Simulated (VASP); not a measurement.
Given:

```
CELL_PARAMETERS angstrom
      1.67970     0.96977     6.62730
     -1.67970     0.96977     6.62730
      0.00000    -1.93955     6.62730
ATOMIC_POSITIONS crystal
  Zr 0.00008 0.00008 0.00008
  Cl 0.41869 0.41869 0.41869
  Cl 0.24812 0.24812 0.24812
```

Method: PBEsol GGA, VASP's PBE PAW potentials (set 64) (plane waves; VASP). Run with 400 eV cut-off, 9×9×9 Γ-centred mesh, tetrahedra with Blöchl corrections, potentials Zr_sv Cl.

Without a dispersion term in the relaxation, distances and binding between the weakly bound layers, chains or molecules are unreliable, and so is what depends on them.

### Question
Predict the energy per atom (σ→0).

### Answer

```
Quantity                       Result
---------------------  --------------
energy per atom (σ→0)  -6.109 eV/atom
```

The structure comes from a computed database's ZrCl2 entry (R3m); how it stands against other phases isn't given here. It was relaxed first.
